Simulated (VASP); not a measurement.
Energy against volume of Mg$_{2}$Sn (antifluorite). Level of theory: PBE GGA, VASP's PBE PAW potentials (set 64) (plane waves; VASP 6.6.1). Numerical set-up: 520 eV cut-off, 9×9×9 Γ-centred mesh, first-order Methfessel-Paxton smearing of 0.10 eV, potentials Mg Sn_d.

```csv
V (Å³/atom),E (eV/atom)
25.497,-2.47384
26.286,-2.47730
27.074,-2.47466
27.863,-2.46678
```

Task: Fit these four points and predict the energy of the run at 24.709 Å³/atom.

Result: A cubic in V^(−2/3), the third-order Birch-Murnaghan form, passes through the four points with V0 = 26.32 Å³/atom and B0 = 41 GPa, and gives -2.4633 eV/atom there. The run gave -2.4633 eV/atom, -0.0 meV/atom from the fit; all five points give B0 = 41 GPa.

The compound is Mg2Sn in the antifluorite structure. It was relaxed first.
